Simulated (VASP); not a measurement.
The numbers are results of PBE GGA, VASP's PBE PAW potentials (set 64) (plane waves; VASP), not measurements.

A VASP calculation is set up with these files.

### INCAR
```
SIGMA = 0.1
SYSTEM = HgPd
LREAL = .FALSE.   # projection in real space or not
ENCUT = 400
ISIF = 2   # forces and stress, cell fixed
LWAVE = .FALSE.
ALGO = Normal
PREC = Accurate
EDIFF = 1E-6   # SCF stop (eV)
GGA = PE   # PBE
LMAXMIX = 6   # l cut-off of mixed one-centre charges
ISMEAR = 1   # Methfessel-Paxton
LASPH = .TRUE.
LCHARG = .FALSE.
NELM = 100   # most electronic steps
```

### POSCAR
```
HgPd
1
    3.0613900000     0.0000000000     0.0000000000
    0.0000000000     3.0613900000     0.0000000000
    0.0000000000     0.0000000000     3.7747700000
Hg Pd
1 1
Direct
  0.0000000000   0.0000000000   0.0000000000
  0.5000000000   0.5000000000   0.5000000000
```

**KPOINTS**
```
Automatic mesh
0
Gamma
6 6 5
0 0 0
```

POTCAR, in this order: Hg Pd (PBE.64 set). Program: vasp_std.

The run wrote:

**OSZICAR**
```
       N       E                     dE             d eps       ncg     rms          rms(c)
DAV:   1     0.122467825247E+03    0.12247E+03   -0.10146E+04   900   0.117E+03
DAV:   2    -0.391175819965E+01   -0.12638E+03   -0.12160E+03   963   0.300E+02
DAV:   3    -0.600962185514E+01   -0.20979E+01   -0.20951E+01  1075   0.455E+01
DAV:   4    -0.601719789573E+01   -0.75760E-02   -0.75758E-02  1089   0.236E+00
DAV:   5    -0.601728799830E+01   -0.90103E-04   -0.90103E-04  1117   0.285E-01    0.831E+00
DAV:   6    -0.573120368205E+01    0.28608E+00   -0.84825E-01  1062   0.156E+01    0.692E+00
DAV:   7    -0.569807587727E+01    0.33128E-01   -0.22238E-01   949   0.506E+00    0.338E+00
DAV:   8    -0.568653635247E+01    0.11540E-01   -0.38719E-02  1054   0.271E+00    0.124E+00
DAV:   9    -0.568538743311E+01    0.11489E-02   -0.71430E-03  1012   0.132E+00    0.130E-01
DAV:  10    -0.568536938146E+01    0.18052E-04   -0.16955E-04  1082   0.115E-01    0.597E-02
DAV:  11    -0.568538269702E+01   -0.13316E-04   -0.23311E-05  1033   0.538E-02    0.564E-03
DAV:  12    -0.568538262371E+01    0.73303E-07   -0.11654E-06   703   0.159E-02
   1 F= -.56853826E+01 E0= -.56856265E+01  d E =0.731521E-03
```

File OUTCAR:
```
------------------------ aborting loop because EDIFF is reached ----------------------------------------
  FORCE on cell =-STRESS in cart. coord.  units (eV):
  Direction    XX          YY          ZZ          XY          YZ          ZX
  --------------------------------------------------------------------------------------
  Total        0.5502161      0.5502161      0.4483166      0.0000000     -0.0000000      0.0000000
  in kB       24.9181642     24.9181642     20.3033466      0.0000000     -0.0000000      0.0000000
  external PRESSURE =      23.3798917 kB  Pullay stress =       0.0000000 kB
  volume of cell :       35.38
      direct lattice vectors                 reciprocal lattice vectors
     3.061390000  0.000000000  0.000000000     0.326649006  0.000000000  0.000000000
     0.000000000  3.061390000  0.000000000     0.000000000  0.326649006  0.000000000
     0.000000000  0.000000000  3.774770000     0.000000000  0.000000000  0.264916803
 POSITION                                       TOTAL-FORCE (eV/Angst)
 -----------------------------------------------------------------------------------
      0.00000      0.00000      0.00000         0.000000      0.000000      0.000000
      1.53069      1.53069      1.88739         0.000000      0.000000      0.000000
 -----------------------------------------------------------------------------------
    total drift:                               -0.000000      0.000000      0.000000
  FREE ENERGIE OF THE ION-ELECTRON SYSTEM (eV)
  ---------------------------------------------------
  free  energy   TOTEN  =        -5.6853826237 eV

  energy  without entropy=       -5.6861141450  energy(sigma->0) =       -5.68562646
```
(Selected blocks of OUTCAR.)

The structure comes from a computed database's HgPd entry (P4/mmm); how it stands against other phases isn't given here. The cell was not relaxed at this level. The run is one of a series of settings (KPOINTS 6×6×5 Γ-centred mesh against the base run), some of them coarse on purpose.
